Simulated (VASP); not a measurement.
VASP runs on Sc (hcp) share one base input (PBE GGA, plane waves, VASP's PBE PAW potentials (set 64)) and change the settings named in each case.

POSCAR:
```
Sc
3.310
  0.5000000000  -0.8660253776   0.0000000000
  0.5000000000   0.8660253776   0.0000000000
  0.0000000000   0.0000000000   1.5921450151
Sc
2
Cart
  0.5000000000   0.2886757032   0.3980362538
  0.5000000000  -0.2886757032   1.1941087613
```

KPOINTS:
```
Automatic
0
G
  11 11 6
0 0 0
```

### INCAR
```
! general
SYSTEM  = Sc
PREC    = Accurate
ENCUT   = 400
LREAL   = .FALSE.
LASPH   = .TRUE.

! electronic loop
EDIFF   = 1E-6
NELM    = 100
ALGO    = Normal
LMAXMIX = 4

! smearing
ISMEAR  = 1
SIGMA   = 0.1

! functional
GGA     = PE

! ions
ISIF    = 2

! output
LWAVE   = .FALSE.
LCHARG  = .FALSE.
```

POTCAR, in this order: Sc_sv (PBE.64 set). Program: vasp_std.

```tsv
change	pressure (GPa)	electronic steps
base run	-0.84	13
NBANDS = 12	-0.82	15
NBANDS = 13	-0.82	14
NBANDS = 19	-0.83	13
NBANDS = 30	-0.82	13
```

The compound is Sc in the hcp structure. The cell was not relaxed at this level.
